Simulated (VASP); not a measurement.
# MgSc (F-43m) in VASP: notebook

MgSc is run at these levels: PBEsol; tasks: single point, relaxation of cell and atoms.

All numbers are computed with VASP 6.6.1; they aren't measurements. Logs are shortened: lines on timing, memory, paths and dates and some standing lists are left out, and cuts for length are marked.

## Step 1: The cell of the first run

Symmetry: F-43m, No. 216, cubic system. Conventional cell: a = 6.649 Å, b = 6.649 Å, c = 6.649 Å, α = 90.00°, β = 90.00°, γ = 90.00°. Within 3.8 Å of Mg (site symmetry -43m) lie 4 Sc at 2.88 Å. Within 3.8 Å of Sc (site symmetry -43m) lie 4 Mg at 2.88 Å.

## Step 2: Single point, PBEsol

Input file INCAR:

```
SYSTEM = MgSc
  PREC = Accurate
  ENCUT = 600
  EDIFF = 1E-6
  ISMEAR = -1
  SIGMA = 0.1
  LREAL = .FALSE.
  LASPH = .TRUE.
  NELM = 120
  ALGO = Normal
  ISIF = 2
  LWAVE = .FALSE.
  LCHARG = .TRUE.
  GGA = PS
  LELF = .TRUE.
  LVHAR = .TRUE.
  NBANDS = 14
  GGA_COMPAT = .FALSE.
```

Input file KPOINTS:

```
regular mesh
0
G
  7 7 7
  0 0 0
```

Input file POSCAR:

```
MgSc
1.0
    0.0000000000      3.3243365617      3.3243365617
    3.3243365617      0.0000000000      3.3243365617
    3.3243365617      3.3243365617      0.0000000000
Mg Sc
1 1
Direct
    0.0000000000      0.0000000000      0.0000000000
    0.2500000000      0.2500000000      0.2500000000
```

Potentials or basis: VASP PAW PBE potentials, release 64 (Mg, Sc_sv).

Run with:

```
$ cat potpaw_PBE.64/Mg/POTCAR potpaw_PBE.64/Sc_sv/POTCAR > POTCAR
$ mpirun -np 1 vasp_std > vasp.out
```

OUTCAR:

```text
SYSTEM = MgSc
   PREC = Accurate
   ENCUT = 600
   EDIFF = 1E-6
   ISMEAR = -1
   LREAL = .FALSE.
   LASPH = .TRUE.
   NELM = 120
   ISIF = 2
   GGA = PS

 ion  position               nearest neighbor table
   1  0.000  0.000  0.000-   2 2.88   2 2.88   2 2.88   2 2.88
   2  0.250  0.250  0.250-   1 2.88   1 2.88   1 2.88   1 2.88

  LATTYP: Found a face centered cubic cell.
 ALAT       =     6.6486731234

  Lattice vectors:

 A1 = (   0.0000000000,   3.3243365617,   3.3243365617)
 A2 = (   3.3243365617,   0.0000000000,   3.3243365617)
 A3 = (   3.3243365617,   3.3243365617,   0.0000000000)

Analysis of symmetry for initial positions (statically):
=====================================================================
 Subroutine PRICEL returns:
 Original cell was already a primitive cell.

 Routine SETGRP: Setting up the symmetry group for a
 face centered cubic supercell.

 Subroutine GETGRP returns: Found 24 space group operations
 (whereof 24 operations were pure point group operations)
 out of a pool of 48 trial point group operations.

The static configuration has the point symmetry T_d .

Analysis of symmetry for dynamics (positions and initial velocities):
=====================================================================
 Subroutine PRICEL returns:
 Original cell was already a primitive cell.

 Routine SETGRP: Setting up the symmetry group for a
 face centered cubic supercell.

 Subroutine GETGRP returns: Found 24 space group operations
 (whereof 24 operations were pure point group operations)
 out of a pool of 48 trial point group operations.

The dynamic configuration has the point symmetry T_d .

 Subroutine INISYM returns: Found 24 space group operations
 (whereof 24 operations are pure point group operations),
 and found     1 'primitive' translations

----------------------------------------------------------------------------------------

                                     Primitive cell

  volume of cell :      73.4759

  direct lattice vectors                    reciprocal lattice vectors
     0.000000000  3.324336562  3.324336562    -0.150405950  0.150405950  0.150405950
     3.324336562  0.000000000  3.324336562     0.150405950 -0.150405950  0.150405950
     3.324336562  3.324336562  0.000000000     0.150405950  0.150405950 -0.150405950

  length of vectors
     4.701321851  4.701321851  4.701321851     0.260510748  0.260510748  0.260510748

  position of ions in fractional coordinates (direct lattice)
     0.000000000  0.000000000  0.000000000
     0.250000000  0.250000000  0.250000000

  ion indices of the primitive-cell ions
   primitive index   ion index
                 1           1
                 2           2

----------------------------------------------------------------------------------------

 KPOINTS: regular mesh

Automatic generation of k-mesh.
 Grid dimensions read from file:
 generate k-points for:    7    7    7

 Generating k-lattice:

  Cartesian coordinates                     Fractional coordinates (reciprocal lattice)
    -0.021486564  0.021486564  0.021486564     0.142857143  0.000000000  0.000000000
     0.021486564 -0.021486564  0.021486564     0.000000000  0.142857143  0.000000000
     0.021486564  0.021486564 -0.021486564     0.000000000  0.000000000  0.142857143

  Length of vectors
     0.037215821  0.037215821  0.037215821

  Shift w.r.t. Gamma in fractional coordinates (k-lattice)
     0.000000000  0.000000000  0.000000000

 Subroutine IBZKPT returns following result:
 ===========================================

 Found     20 irreducible k-points:

 Following reciprocal coordinates:
            Coordinates               Weight
  0.000000  0.000000  0.000000      1.000000
  0.142857  0.000000  0.000000      8.000000
  0.285714  0.000000  0.000000      8.000000
  0.428571  0.000000  0.000000      8.000000
  0.142857  0.142857  0.000000      6.000000
  0.285714  0.142857  0.000000     24.000000
[... 12 lines left out ...]
 -0.428571  0.428571  0.142857     24.000000
 -0.285714  0.428571  0.142857     24.000000
   k-points           NKPTS =     20   k-points in BZ     NKDIM =     20   number of bands    NBANDS=     14
   number of dos      NEDOS =    301   number of ions     NIONS =      2
   total plane-waves  NPLWV =  64000
   dimension x,y,z NGX =    40 NGY =   40 NGZ =   40
   dimension x,y,z NGXF=    80 NGYF=   80 NGZF=   80
   ions per type =               1   1
   NGX,Y,Z   is equivalent  to a cutoff of  14.14, 14.14, 14.14 a.u.
   NGXF,Y,Z  is equivalent  to a cutoff of  28.29, 28.29, 28.29 a.u.
 SYSTEM =  MgSc
   PREC   = accura    normal or accurate (medium, high low for compatibility)
   ISTART =      0    job   : 0-new  1-cont  2-samecut
   ICHARG =      2    charge: 1-file 2-atom 10-const
   ISPIN  =      1    spin polarized calculation?
   LNONCOLLINEAR =      F non collinear calculations
   LSORBIT =      F    spin-orbit coupling
   LASPH  =      T    aspherical Exc in radial PAW
   ENCUT  =  600.0 eV  44.10 Ry    6.64 a.u.   9.39  9.39  9.39*2*pi/ulx,y,z
   NELM   =    120;   NELMIN=  2; NELMDL= -5     # of ELM steps
   EDIFF  = 0.1E-05   stopping-criterion for ELM
   LREAL  =      F    real-space projection
   EDIFFG = 0.1E-04   stopping-criterion for IOM
   NSW    =      0    number of steps for IOM
   IBRION =     -1    ionic relax: 0-MD 1-quasi-New 2-CG
   NFREE  =      0    steps in history (QN), initial steepest desc. (CG)
   ISIF   =      2    stress and relaxation
   ISYM   =      2    0-nonsym 1-usesym 2-fastsym
   POTIM  = 0.5000    time-step for ionic-motion
   TEBEG  =    0.0;   TEEND  =   0.0 temperature during run
   PSTRESS=    0.0 pullay stress
   NELECT =      13.0000    total number of electrons
   NUPDOWN=      -1.0000    fix difference up-down
   EMIN   =  10.00;   EMAX   =-10.00  energy-range for DOS
   EFERMI =   0.00;   METHOD = LEGACY
   ISMEAR =    -1;   SIGMA  =   0.10  broadening in eV -4-tet -1-fermi 0-gaus
   EFERMI_NEDOS =   21; number of points for ismear=-14 and -15
   IALGO  =     38    algorithm
   IMIX   =      4    mixing-type and parameters
     AMIX     =   0.40;   BMIX     =  1.00
     AMIX_MAG =   1.60;   BMIX_MAG =  1.00
  volume/ion in A,a.u.               =      36.74       247.92
  Fermi-wavevector in a.u.,A,eV,Ry     =   0.919054  1.736760 11.492297  0.844660
  Thomas-Fermi vector in A             =   2.044205
   LORBIT       =      0    0 simple, 1 ext, 2 COOP (PROOUT), +10 PAW based schemes
   GGA     = PS    functional components
   LHFCALC =     F    Hartree Fock is set to
   AEXX    =    0.0000 exact exchange contribution
   IVDW    =     0    specifies the selected vdW correction
   LEPSILON=     F    determine dielectric tensor
   LRPA    =     F    only Hartree local field effects (RPA)
 non-spin polarized calculation
  energy-cutoff  :      600.00
  volume of cell :       73.48
 maximum number of plane-waves:      2473
 NGX is ok and might be reduce to    40
   NGX = 19   NGY = 19   NGZ = 19

 number of electron      12.9999999 magnetization

 Free energy of the ion-electron system (eV)
  ---------------------------------------------------
  ext. energy  EPLUGINS =         0.00000000
  ---------------------------------------------------
  free energy    TOTEN  =        -5.54580555 eV

  energy without entropy =       -5.42209230  energy(sigma->0) =       -5.48394893

 E-fermi :   0.8814     XC(G=0):  -7.6786

 val. band max:        0.8749559608   @ k =  -0.4286   0.4286   0.0000
 cond. band min:       0.9276114346   @ k =   0.4286   0.2857   0.1429
 fundamental gap:      0.0526554738
 Fermi energy:         0.8813966978

 k-point     1 :       0.0000    0.0000    0.0000
  band No.  band energies     occupation
      1     -49.4487      2.00000
      2     -28.1635      2.00000
      3     -28.1635      2.00000
      4     -28.1635      2.00000
      5      -3.7912      2.00000
      6       0.9983      0.47405
      7       0.9983      0.47405
      8       0.9983      0.47405
      9       1.8266      0.00016
     10       1.8266      0.00016
     11       6.4451      0.00000
     12       6.4451      0.00000
     13       6.4451      0.00000
     14       7.4610      0.00000

 k-point     2 :       0.1429    0.0000    0.0000
  band No.  band energies     occupation
      1     -49.4486      2.00000
      2     -28.1647      2.00000
      3     -28.1637      2.00000
      4     -28.1637      2.00000
      5      -3.5815      2.00000
      6       0.8426      1.19136
      7       1.0533      0.30390
      8       1.0533      0.30390
      9       1.7998      0.00021
     10       1.7998      0.00021
     11       4.8899      0.00000
     12       6.1204      0.00000
     13       6.1204      0.00000
     14       7.3015      0.00000

 k-point     3 :       0.2857    0.0000    0.0000
  band No.  band energies     occupation
      1     -49.4485      2.00000
      2     -28.1674      2.00000
      3     -28.1641      2.00000
      4     -28.1641      2.00000
      5      -2.9821      2.00000
      6       0.3821      1.98653
      7       1.1248      0.16128
      8       1.1248      0.16128
      9       1.8362      0.00014
     10       1.8362      0.00014
     11       3.1342      0.00000
     12       5.5272      0.00000
     13       5.5272      0.00000
     14       7.0952      0.00000

 k-point     4 :       0.4286    0.0000    0.0000
  band No.  band energies     occupation
      1     -49.4484      2.00000
      2     -28.1696      2.00000
      3     -28.1645      2.00000
      4     -28.1645      2.00000
      5      -2.1662      2.00000
      6      -0.3715      1.99999
      7       1.1151      0.17622
      8       1.1151      0.17622
      9       1.9932      0.00003
     10       1.9932      0.00003
     11       2.1878      0.00000
     12       5.0414      0.00000
     13       5.0414      0.00000
     14       6.8203      0.00000

 k-point     5 :       0.1429    0.1429    0.0000
  band No.  band energies     occupation
      1     -49.4486      2.00000
      2     -28.1647      2.00000
      3     -28.1640      2.00000
      4     -28.1640      2.00000
      5      -3.5111      2.00000
      6       0.8196      1.29934
      7       1.0756      0.25081
      8       1.0756      0.25081
      9       1.6642      0.00080
     10       1.8892      0.00008
     11       5.3721      0.00000
[... 208 lines left out ...]
 k-point    18 :      -0.4286    0.2857    0.1429
  band No.  band energies     occupation
      1     -49.4484      2.00000
      2     -28.1688      2.00000
      3     -28.1664      2.00000
      4     -28.1651      2.00000
      5      -1.6957      2.00000
      6      -0.0753      1.99986
      7       0.6907      1.74141
      8       1.3641      0.01589
      9       1.6899      0.00062
     10       1.9480      0.00005
     11       2.2903      0.00000
     12       3.3510      0.00000
     13       4.1603      0.00000
     14       7.0311      0.00000

 k-point    19 :      -0.4286    0.4286    0.1429
  band No.  band energies     occupation
      1     -49.4483      2.00000
      2     -28.1690      2.00000
      3     -28.1665      2.00000
      4     -28.1658      2.00000
      5      -1.3825      2.00000
      6      -0.1138      1.99990
      7       0.8215      1.29086
      8       1.3278      0.02277
      9       1.7198      0.00046
     10       1.9590      0.00004
     11       2.2369      0.00000
     12       2.9409      0.00000
     13       3.5172      0.00000
     14       6.9118      0.00000

 k-point    20 :      -0.2857    0.4286    0.1429
  band No.  band energies     occupation
      1     -49.4483      2.00000
      2     -28.1683      2.00000
      3     -28.1675      2.00000
      4     -28.1657      2.00000
      5      -1.1628      2.00000
      6       0.0888      1.99928
      7       0.3405      1.99108
      8       1.1361      0.14524
      9       1.7157      0.00048
     10       1.9733      0.00004
     11       2.2767      0.00000
     12       2.8072      0.00000
     13       3.6273      0.00000
     14       7.1820      0.00000

------------------------ aborting loop because EDIFF is reached ----------------------------------------

  FORCE on cell =-STRESS in cart. coord.  units (eV):
  Direction    XX          YY          ZZ          XY          YZ          ZX
  --------------------------------------------------------------------------------------
  -------------------------------------------------------------------------------------
  Total        0.0214591      0.0214591      0.0214591     -0.0000000     -0.0000000      0.0000000
  in kB        0.4679261      0.4679261      0.4679261     -0.0000000     -0.0000000      0.0000000
  external PRESSURE =       0.4679261 kB  Pullay stress =       0.0000000 kB

 VOLUME and BASIS-vectors are now :
 -----------------------------------------------------------------------------
  energy-cutoff  :      600.00
  volume of cell :       73.48
      direct lattice vectors                 reciprocal lattice vectors
     0.000000000  3.324336562  3.324336562    -0.150405950  0.150405950  0.150405950
     3.324336562  0.000000000  3.324336562     0.150405950 -0.150405950  0.150405950
     3.324336562  3.324336562  0.000000000     0.150405950  0.150405950 -0.150405950

 POSITION                                       TOTAL-FORCE (eV/Angst)
 -----------------------------------------------------------------------------------
      0.00000      0.00000      0.00000         0.000000      0.000000      0.000000
      1.66217      1.66217      1.66217        -0.000000     -0.000000     -0.000000
 -----------------------------------------------------------------------------------
    total drift:                               -0.000000     -0.000000     -0.000000

  FREE ENERGIE OF THE ION-ELECTRON SYSTEM (eV)
  ---------------------------------------------------
  free  energy   TOTEN  =        -5.5458055535 eV

  energy  without entropy=       -5.4220923015  energy(sigma->0) =       -5.48394893
```

Wall time 31 s (1 thread of Intel Xeon Platinum 8259CL at 2.50GHz (Skylake/Cascade Lake), shared host); peak memory 0.25 GiB.

Results:

```
Free energy            : -5.5458 eV
Pressure               : 0.0 GPa
Band gap on the k mesh : zero (an odd number of electrons rules out a gap without spin polarisation)
```

Levels at points of the mesh, in eV from the Fermi level:
```
           k point  band 2  band 3  band 4  band 5  band 6  band 7  band 8  band 9  band 10  band 11
(0.00, 0.00, 0.00)  -29.04  -29.04  -29.04   -4.67    0.12    0.12    0.12    0.95     0.95     5.56
```

Caveat: the PAW data sets were made with another functional, which shifts forces and pressure a little.

## Step 3: Relaxation of cell and atoms, PBEsol

This run uses another cell than the first one, of 30.52 Å³/atom.

Input file INCAR:

```
SYSTEM = MgSc
PREC = Accurate
ENCUT = 600
EDIFF = 1E-7
ISMEAR = -1
SIGMA = 0.1
LREAL = .False.
LASPH = .True.
NELM = 120
ALGO = Normal
ISIF = 3
LWAVE = .False.
LCHARG = .False.
GGA = PS
IBRION = 2
NSW = 80
EDIFFG = -0.01
GGA_COMPAT = .False.
NELMIN = 4
```

Input file KPOINTS:

```
regular mesh
0
Gamma
  7 7 7
  0 0 0
```

Input file POSCAR:

```
MgSc
1.0
    0.0000000000      3.1250000000      3.1250000000
    3.1250000000      0.0000000000      3.1250000000
    3.1250000000      3.1250000000      0.0000000000
Mg Sc
1 1
Direct
    0.0000000000      0.0000000000      0.0000000000
    0.2500000000      0.2500000000      0.2500000000
```

Potentials or basis: VASP PAW PBE potentials, release 64 (Mg, Sc_sv).

Run with:

```
$ cat potpaw_PBE.64/Mg/POTCAR potpaw_PBE.64/Sc_sv/POTCAR > POTCAR
$ mpirun -np 1 vasp_std > vasp.out
```

It took 62 s on 1 thread of Intel Xeon Platinum 8259CL at 2.50GHz (Skylake/Cascade Lake), shared host; peak memory 0.22 GiB.

It converged, with:

- Free energy: -5.5446 eV
- Relaxed volume: 36.85 Å³/atom
- Relaxed cell: a = 4.706 Å, b = 4.706 Å, c = 4.706 Å, α = 60.00°, β = 60.00°, γ = 60.00°
- Space group after relaxing (to 0.1 Å): F-43m (No. 216)
- Energy gained by relaxing: 72.0 meV/atom
- Ionic steps: 4
- Pressure after relaxing: 0.0 GPa
- Band gap on the k mesh: zero (an odd number of electrons rules out a gap without spin polarisation)

The path:
```
step  energy change (eV)  largest force (eV/Å)  pressure (GPa)  volume (Å³)
   1              0.0000                0.0000            4.23        61.04
   2             -0.1233                0.0000            1.35        68.43
   3             -0.1416                0.0000           -0.39        75.45
   4             -0.1439                0.0000           -0.02        73.71
```

Final structure:
```cif
data_structure
_symmetry_space_group_name_H-M 'P 1'
_symmetry_Int_Tables_number 1
_cell_length_a 4.7063
_cell_length_b 4.7063
_cell_length_c 4.7063
_cell_angle_alpha 60.000
_cell_angle_beta 60.000
_cell_angle_gamma 60.000
_cell_volume 73.71
loop_
_atom_site_label
_atom_site_type_symbol
_atom_site_fract_x
_atom_site_fract_y
_atom_site_fract_z
_atom_site_occupancy
Mg1 Mg 0.00000 0.00000 0.00000 1
Sc1 Sc 0.25000 0.25000 0.25000 1
```

Levels at points of the mesh, in eV from the Fermi level:
```tsv
k point	band 3	band 4	band 5	band 6	band 7	band 8	band 9	band 10
(0.00, 0.00, 0.00)	-29.05	-29.05	-4.67	0.12	0.12	0.12	0.94	0.94
```

Caveat: the volume moved by over 15 % at a fixed basis, so the end points are rough; the PAW data sets were made with another functional, which shifts forces and pressure a little.

The gap in the log of VASP goes by the Fermi energy; the results here count the filled bands.